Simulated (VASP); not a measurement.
Output of a VASP run:

File OUTCAR:
```
 ion  position               nearest neighbor table
   1  0.498  0.000  0.000-  29 1.53  44 1.53  60 1.54   2 1.57
   2  0.621  0.129  0.129-  17 1.53   5 1.55   3 1.55   1 1.57
   3  0.747  0.253  0.004-  46 1.54   2 1.55   4 1.55  25 1.56
   4  0.870  0.379  0.129-  18 1.53  30 1.55   3 1.55  26 1.57
   5  0.747  0.004  0.253-  35 1.54   2 1.55   6 1.55  14 1.56
   6  0.870  0.129  0.379-  22 1.53  30 1.55   5 1.55  36 1.57
   7  0.999  0.001  0.001-   8 1.54  25 1.54  14 1.54  62 1.56
   8  0.121  0.127  0.127-   7 1.54   9 1.55  15 1.55  30 1.56
   9  0.246  0.249  0.999-  56 1.53  10 1.53  44 1.55   8 1.55
  10  0.369  0.375  0.122-  17 1.51   9 1.53  32 1.54  11 1.56
  11  0.499  0.500  1.000-  46 1.53  58 1.54  10 1.56  12 1.56
  12  0.625  0.631  0.122-  18 1.51  13 1.53  34 1.54  11 1.56
  13  0.750  0.754  0.999-  60 1.53  12 1.53  48 1.55  14 1.55
  14  0.873  0.879  0.127-   7 1.54  13 1.55  49 1.55   5 1.56
  15  0.246  0.999  0.249-  50 1.53  16 1.53  29 1.55   8 1.55
  16  0.369  0.122  0.375-  17 1.51  15 1.53  38 1.54  20 1.56
  17  0.482  0.245  0.245-  10 1.51  16 1.51   2 1.53  63 2.04
  18  0.755  0.518  0.245-  19 1.51  12 1.51   4 1.53  63 2.04
  19  0.878  0.631  0.375-  18 1.51  49 1.53  41 1.54  51 1.56
  20  0.499  1.000  0.500-  35 1.53  54 1.54  21 1.56  16 1.56
  21  0.625  0.122  0.631-  22 1.51  24 1.53  45 1.54  20 1.56
  22  0.755  0.245  0.518-  21 1.51  23 1.51   6 1.53  63 2.04
  23  0.878  0.375  0.631-  22 1.51  55 1.53  47 1.54  51 1.56
  24  0.750  0.999  0.754-  60 1.53  21 1.53  42 1.55  25 1.55
  25  0.873  0.127  0.879-   7 1.54  24 1.55  55 1.55   3 1.56
  26  1.000  0.501  0.000-  48 1.53  27 1.53  56 1.54   4 1.57
  27  0.122  0.627  0.123-  26 1.53  32 1.53  49 1.55  28 1.55
  28  0.250  0.750  0.998-  62 1.54  29 1.55  27 1.55  58 1.56
  29  0.373  0.878  0.123-   1 1.53  34 1.53  15 1.55  28 1.55
  30  0.996  0.253  0.253-  31 1.54   6 1.55   4 1.55   8 1.56
  31  0.123  0.376  0.376-  51 1.53  30 1.54  32 1.56  38 1.56
  32  0.245  0.502  0.245-  33 1.51  27 1.53  10 1.54  31 1.56
  33  0.368  0.632  0.359-  34 1.51  32 1.51  53 1.53  63 2.04
  34  0.498  0.754  0.245-  33 1.51  29 1.53  12 1.54  35 1.56
  35  0.624  0.877  0.376-  20 1.53   5 1.54  41 1.56  34 1.56
  36  1.000  0.000  0.502-  42 1.53  37 1.53  50 1.55   6 1.57
  37  0.122  0.123  0.627-  36 1.53  38 1.53  55 1.55  43 1.55
  38  0.245  0.245  0.502-  39 1.51  37 1.53  16 1.54  31 1.56
  39  0.368  0.359  0.632-  45 1.51  38 1.51  57 1.53  63 2.04
  40  0.641  0.632  0.632-  41 1.51  47 1.51  59 1.53  63 2.04
  41  0.754  0.754  0.502-  40 1.51  42 1.53  19 1.54  35 1.56
  42  0.877  0.878  0.627-  36 1.53  41 1.53  24 1.55  61 1.55
  43  0.250  0.998  0.750-  62 1.54  44 1.55  37 1.55  54 1.56
  44  0.373  0.123  0.878-   1 1.53  45 1.53   9 1.55  43 1.55
  45  0.498  0.245  0.755-  39 1.51  44 1.53  21 1.54  46 1.56
  46  0.624  0.376  0.877-  11 1.53   3 1.54  47 1.56  45 1.56
  47  0.754  0.502  0.755-  40 1.51  48 1.53  23 1.54  46 1.56
  48  0.877  0.627  0.878-  26 1.53  47 1.53  13 1.55  61 1.55
  49  0.001  0.754  0.249-  50 1.53  19 1.53  27 1.55  14 1.55
  50  0.124  0.876  0.375-  49 1.53  15 1.53  36 1.55  53 1.57
  51  0.000  0.500  0.500-  31 1.53  52 1.54  23 1.56  19 1.56
  52  0.127  0.624  0.624-  51 1.54  53 1.55  57 1.55  61 1.56
  53  0.253  0.747  0.497-  33 1.53  52 1.55  54 1.55  50 1.57
  54  0.376  0.873  0.624-  20 1.54  59 1.55  53 1.55  43 1.56
  55  0.001  0.249  0.754-  56 1.53  23 1.53  37 1.55  25 1.55
  56  0.124  0.375  0.876-   9 1.53  55 1.53  26 1.54  57 1.57
  57  0.253  0.497  0.747-  39 1.53  52 1.55  58 1.55  56 1.57
  58  0.376  0.624  0.873-  11 1.54  59 1.55  57 1.55  28 1.56
  59  0.503  0.747  0.747-  40 1.53  58 1.55  54 1.55  60 1.57
  60  0.625  0.876  0.876-  13 1.53  24 1.53   1 1.54  59 1.57
  61  0.002  0.750  0.750-  62 1.54  48 1.55  42 1.55  52 1.56
  62  0.125  0.875  0.875-  28 1.54  61 1.54  43 1.54   7 1.56
  63  0.561  0.438  0.438-  39 2.04  40 2.04  33 2.04  22 2.04  18 2.04  17 2.04
 Subroutine IBZKPT returns following result:
 Found      1 irreducible k-points:

 Following reciprocal coordinates:
            Coordinates               Weight
  0.000000  0.000000  0.000000      1.000000
 Subroutine IBZKPT_HF returns following result:
   k-points           NKPTS =      1   k-points in BZ     NKDIM =      1   number of bands    NBANDS=    158
   number of dos      NEDOS =    301   number of ions     NIONS =     63
   total plane-waves  NPLWV =  46656
   dimension x,y,z NGX =    36 NGY =   36 NGZ =   36
   dimension x,y,z NGXF=    72 NGYF=   72 NGZF=   72
   ions per type =              62   1
   PREC   = normal    normal or accurate (medium, high low for compatibility)
   ISTART =      1    job   : 0-new  1-cont  2-samecut
   ICHARG =      0    charge: 1-file 2-atom 10-const
...
```

**OSZICAR**
```
       N       E                     dE             d eps       ncg     rms          rms(c)
DAV:   1    -0.648166061568E+03   -0.64817E+03   -0.84271E+00   316   0.813E+00    0.412E+00
DAV:   2    -0.648186558922E+03   -0.20497E-01   -0.11679E-01   352   0.831E-01    0.251E+00
DAV:   3    -0.648174153938E+03    0.12405E-01   -0.14854E-02   360   0.336E-01    0.159E+00
DAV:   4    -0.648237246072E+03   -0.63092E-01   -0.45400E-02   354   0.729E-01    0.182E+00
DAV:   5    -0.648254205217E+03   -0.16959E-01   -0.21627E-01   362   0.154E+00    0.986E-01
DAV:   6    -0.648253163083E+03    0.10421E-02   -0.13026E-01   346   0.961E-01    0.620E-01
DAV:   7    -0.648252831510E+03    0.33157E-03   -0.13036E-02   360   0.278E-01    0.413E-01
DAV:   8    -0.648251804795E+03    0.10267E-02   -0.74960E-03   354   0.179E-01    0.260E-01
DAV:   9    -0.648252157143E+03   -0.35235E-03   -0.86686E-03   352   0.177E-01    0.223E-01
DAV:  10    -0.648252769827E+03   -0.61268E-03   -0.10352E-02   346   0.194E-01    0.241E-01
DAV:  11    -0.648253537992E+03   -0.76817E-03   -0.12448E-02   368   0.215E-01    0.273E-01
DAV:  12    -0.648254317408E+03   -0.77942E-03   -0.14246E-02   352   0.235E-01    0.303E-01
DAV:  13    -0.648254973012E+03   -0.65560E-03   -0.15525E-02   352   0.256E-01    0.324E-01
DAV:  14    -0.648255421310E+03   -0.44830E-03   -0.15588E-02   352   0.269E-01    0.331E-01
DAV:  15    -0.648255631665E+03   -0.21036E-03   -0.14192E-02   344   0.269E-01    0.324E-01
DAV:  16    -0.648255622685E+03    0.89800E-05   -0.11742E-02   352   0.254E-01    0.303E-01
DAV:  17    -0.648255457392E+03    0.16529E-03   -0.88474E-03   352   0.228E-01    0.271E-01
DAV:  18    -0.648255201923E+03    0.25547E-03   -0.59318E-03   360   0.193E-01    0.232E-01
DAV:  19    -0.648254925280E+03    0.27664E-03   -0.35330E-03   368   0.156E-01    0.188E-01
DAV:  20    -0.648254687007E+03    0.23827E-03   -0.17613E-03   352   0.118E-01    0.143E-01
DAV:  21    -0.648254524051E+03    0.16296E-03   -0.71370E-04   368   0.797E-02    0.995E-02
DAV:  22    -0.648254440361E+03    0.83690E-04   -0.20018E-04   354   0.430E-02    0.599E-02
DAV:  23    -0.648254431577E+03    0.87839E-05   -0.17783E-04   298   0.156E-02    0.351E-02
DAV:  24    -0.648254482932E+03   -0.51354E-04   -0.45081E-04   298   0.237E-02    0.432E-02
DAV:  25    -0.648254566530E+03   -0.83598E-04   -0.85865E-04   352   0.468E-02    0.637E-02
DAV:  26    -0.648254657020E+03   -0.90491E-04   -0.12188E-03   360   0.649E-02    0.809E-02
DAV:  27    -0.648254737884E+03   -0.80863E-04   -0.14271E-03   344   0.759E-02    0.924E-02
DAV:  28    -0.648254798399E+03   -0.60515E-04   -0.14691E-03   360   0.810E-02    0.983E-02
DAV:  29    -0.648254833099E+03   -0.34700E-04   -0.13743E-03   360   0.818E-02    0.991E-02
DAV:  30    -0.648254842750E+03   -0.96509E-05   -0.11838E-03   344   0.790E-02    0.951E-02
DAV:  31    -0.648254833969E+03    0.87809E-05   -0.93963E-04   352   0.730E-02    0.872E-02
DAV:  32    -0.648254814226E+03    0.19743E-04   -0.66908E-04   360   0.637E-02    0.764E-02
DAV:  33    -0.648254788673E+03    0.25553E-04   -0.41860E-04   352   0.527E-02    0.638E-02
DAV:  34    -0.648254764500E+03    0.24173E-04   -0.23648E-04   360   0.416E-02    0.502E-02
DAV:  35    -0.648254745672E+03    0.18827E-04   -0.10353E-04   360   0.295E-02    0.363E-02
DAV:  36    -0.648254734097E+03    0.11576E-04   -0.31590E-05   298   0.181E-02    0.233E-02
DAV:  37    -0.648254730550E+03    0.35472E-05   -0.16024E-05   218   0.888E-03
   1 F= -.64825473E+03 E0= -.64825473E+03  d E =-.624334E-05
```

### OUTCAR
```
------------------------ aborting loop because EDIFF is reached ----------------------------------------
  volume of cell :      365.00
      direct lattice vectors                 reciprocal lattice vectors
     7.146555159  0.000000000  0.000000000     0.139927556  0.000000000  0.000000000
     0.000000000  7.146555159  0.000000000     0.000000000  0.139927556  0.000000000
     0.000000000  0.000000000  7.146555159     0.000000000  0.000000000  0.139927556
 POSITION                                       TOTAL-FORCE (eV/Angst)
 -----------------------------------------------------------------------------------
      3.56128      0.00081      0.00143        -0.426956     -0.404326      0.162463
      4.43640      0.92418      0.92454         0.166414      0.340972     -0.008785
      5.33849      1.80670      0.02650         0.011370     -0.039110      0.094036
      6.22105      2.70875      0.92467         0.346725      0.312460     -0.322406
      5.33845      0.02616      1.80704        -0.023354     -0.253934      0.023743
      6.22097      0.92426      2.70912         0.059806      0.315884     -0.124286
      7.13586      0.00940      0.00984        -0.091014     -0.185334      0.070606
      0.86613      0.90462      0.90500         0.118512      0.160543     -0.014937
      1.75845      1.78235      7.13826        -0.044507     -0.488930      0.120957
      2.63555      2.67697      0.87219         0.127313      0.677664      0.128583
      3.56900      3.57630      7.14418         0.006969     -0.031588      0.101261
      4.46828      4.50986      0.87221         0.537757      0.379039     -0.465934
      5.36282      5.38671      7.13828        -0.465739     -0.235601      0.085062
      6.24057      6.27911      0.90495         0.117629      0.203442     -0.100335
      1.75847      7.13791      1.78277        -0.159151     -0.246831     -0.017726
      2.63561      0.87164      2.67732         0.236115      0.439990     -0.072389
      3.44541      1.74832      1.74868        -0.189340     -0.921913      0.151123
      5.39682      3.69988      1.74882        -1.011331     -0.309212      0.930811
      6.27346      4.50970      2.67747         0.487861      0.392621     -0.479602
      3.56905      7.14371      3.57675        -0.002652     -0.247367     -0.004526
      4.46830      0.87163      4.51018         0.156667      0.402645     -0.205157
      5.39678      1.74844      3.70022        -0.249932     -0.900573      0.158594
      6.27361      2.67710      4.51007        -0.074680      0.653721     -0.084764
      5.36282      7.13790      5.38721        -0.045740     -0.246969      0.137186
      6.24074      0.90460      6.27950         0.032274      0.157497     -0.097114
      7.14431      3.58379      0.00137        -0.231938     -0.788931      0.190128
      0.87380      4.48061      0.87673         0.133137      0.459069     -0.022890
      1.78686      5.35832      7.13065        -0.033626     -0.156954      0.106464
      2.66450      6.27144      0.87672         0.045091      0.250062     -0.139869
      7.11910      1.80674      1.80720        -0.118601     -0.043019     -0.016322
      0.87885      2.68681      2.68721         0.132012      0.032987      0.011332
      1.75344      3.58602      1.75366         0.075786     -0.661370      0.082774
      2.63054      4.51472      2.56314         0.248213      0.888716     -0.146546
      3.55907      5.39172      1.75373        -0.143215     -0.400938      0.201697
      4.45839      6.26645      2.68725         0.001685      0.238731      0.001148
      7.14422      0.00095      3.58442        -0.205451     -0.406758      0.333573
      0.87382      0.87637      4.48100         0.101353      0.241424     -0.422827
      1.75345      1.75318      3.58644        -0.475326     -0.391967      0.466204
      2.63074      2.56264      4.51503         0.997481      0.319471     -0.918711
      4.58247      4.51470      4.51503         0.180324      0.916883     -0.140451
      5.39203      5.39181      3.58654        -0.238301     -0.443828      0.063396
      6.26887      6.27149      4.48111         0.162981      0.247896      0.024106
      1.78688      7.13033      5.35873        -0.112835     -0.200300      0.100528
      2.66459      0.87621      6.27193         0.462067      0.237014     -0.079072
      3.55926      1.75314      5.39224        -0.529927     -0.383976      0.457739
      4.45842      2.68686      6.26691        -0.005378      0.029734     -0.109970
      5.39204      3.58602      5.39219        -0.125214     -0.678514     -0.135547
      6.26894      4.48060      6.27195         0.051052      0.489769     -0.113903
      0.00716      5.38661      1.78285        -0.103737     -0.240618      0.427069
      0.88337      6.26169      2.67993         0.199712      0.416511     -0.346218
      0.00149      3.57626      3.57674        -0.124938     -0.031046     -0.011833
      0.90838      4.45589      4.45636         0.119605      0.050806      0.027116
      1.80656      5.33845      3.55442        -0.058145     -0.313929      0.130124
      2.68930      6.23687      4.45633         0.012402      0.249339     -0.009417
      0.00735      1.78255      5.38707        -0.140596     -0.464128      0.021581
      0.88350      2.67959      6.26230         0.221878      0.781147     -0.185360
      1.80652      3.55391      5.33924        -0.341345     -0.306798      0.314095
      2.68934      4.45599      6.23736        -0.020944      0.044915     -0.095162
      3.59125      5.33863      5.33914        -0.168995     -0.342756      0.003072
      4.46574      6.26177      6.26229         0.436351      0.414076     -0.159659
      0.01488      5.35832      5.35885        -0.121904     -0.161675      0.011617
      0.89167      6.25357      6.25401         0.093298      0.183203     -0.075665
...
```
(Selected blocks of OUTCAR.)

File POSCAR:
```
C62Ge
1
    7.1465551589     0.0000000000     0.0000000000
    0.0000000000     7.1465551589     0.0000000000
    0.0000000000     0.0000000000     7.1465551589
C Ge
62 1
Direct
  0.4983206665   0.0001134283   0.0002002992
  0.6207746642   0.1293182301   0.1293692485
  0.7470012467   0.2528076911   0.0037075577
  0.8704966117   0.3790284450   0.1293864277
  0.7469962278   0.0036603607   0.2528545795
  0.8704858239   0.1293292845   0.3790802311
  0.9985039755   0.0013153651   0.0013767727
  0.1211960630   0.1265811032   0.1266348920
  0.2460558513   0.2493996936   0.9988388241
  0.3687858913   0.3745823477   0.1220436229
  0.4994010594   0.5004223998   0.9996682150
  0.6252358216   0.6310543175   0.1220457010
  0.7504062149   0.7537496848   0.9988418073
  0.8732279191   0.8786199952   0.1266280399
  0.2460585981   0.9987896676   0.2494581723
  0.3687943070   0.1219670004   0.3746305496
  0.4821083551   0.2446378413   0.2446878705
  0.7551643454   0.5177145034   0.2447085748
  0.8778304736   0.6310309700   0.3746524830
  0.4994083892   0.9996016449   0.5004852367
  0.6252387522   0.1219643567   0.6310985688
  0.7551582247   0.2446556037   0.5177621795
  0.8778510956   0.3745997305   0.6310835965
  0.7504067556   0.9987893062   0.7538196431
  0.8732508459   0.1265778923   0.8786756125
  0.9996853662   0.5014706660   0.0001921652
  0.1222689719   0.6269608247   0.1226792394
  0.2500305515   0.7497768884   0.9977739972
  0.3728376023   0.8775468189   0.1226779300
  0.9961577636   0.2528130369   0.2528767633
  0.1229754122   0.3759584639   0.3760147887
  0.2453540110   0.5017824662   0.2453856308
  0.3680845979   0.6317339707   0.3586542764
  0.4980114442   0.7544499747   0.2453949726
  0.6238518168   0.8768488853   0.3760203337
  0.9996730125   0.0001330221   0.5015584508
  0.1222721667   0.1226284925   0.6270149771
  0.2453553805   0.2453183857   0.5018419201
  0.3681125140   0.3585844709   0.6317774090
  0.6412138114   0.6317308775   0.6317767733
  0.7544936261   0.7544627939   0.5018555121
  0.8771882151   0.8775539685   0.6270314667
  0.2500335036   0.9977293263   0.7498346611
  0.3728500042   0.1226056618   0.8776158260
  0.4980392079   0.2453128074   0.7545234269
  0.6238553361   0.3759661226   0.8769128071
  0.7544945793   0.5017826629   0.7545156610
  0.8771967972   0.6269600925   0.8776185617
  0.0010017832   0.7537348844   0.2494694108
  0.1236082748   0.8761828833   0.3749958645
  0.0002082409   0.5004174459   0.5004842809
  0.1271067595   0.6235022137   0.6235668800
  0.2527868594   0.7469956496   0.4973608845
  0.3763076685   0.8727103309   0.6235629680
  0.0010281071   0.2494272206   0.7538001599
  0.1236263573   0.3749483579   0.8762687040
  0.2527821385   0.4972897983   0.7471070598
  0.3763121535   0.6235162049   0.8727787833
  0.5025150737   0.7470207843   0.7470925606
  0.6248806199   0.8761937822   0.8762671727
  0.0020826624   0.7497770901   0.7498503201
  0.1247697513   0.8750472964   0.8751077434
  0.5614966785   0.4383285135   0.4384109517
```

Task: Write an INCAR and KPOINTS that could have produced this output.

Result: This is not unique; one that fits is the input of the run itself, HSE06 screened hybrid, plane waves, VASP's PBE PAW potentials (set 64).

INCAR:
```
AEXX = 0.25
ALGO = Normal
EDIFF = 1E-5
ENCUT = 400
GGA = PE
HFSCREEN = 0.2
ISIF = 0
ISMEAR = 0
ISYM = 0
LASPH = .True.
LCHARG = .False.
LHFCALC = .True.
LMAXMIX = 4
LREAL = Auto
LWAVE = .False.
NELM = 50
NELMIN = 4
PREC = Normal
PRECFOCK = Fast
SIGMA = 0.05
SYSTEM = C62Ge
```

KPOINTS:
```
Automatic mesh
0
Gamma
1 1 1
0 0 0
```

POTCAR, in this order: C Ge (PBE.64 set). Program: vasp_gam. Read from the step before: WAVECAR.

The supercell is sampled at Γ alone, which is coarse: total energies, pressure and levels can be off, energies of defects by several tenths of an eV.

The cell is a supercell with a defect, built from C (diamond): Ge_C-vac_C. The cell's shape comes from a PBE relaxation. The run is not spin-polarised, so no state with unpaired spins was tried.
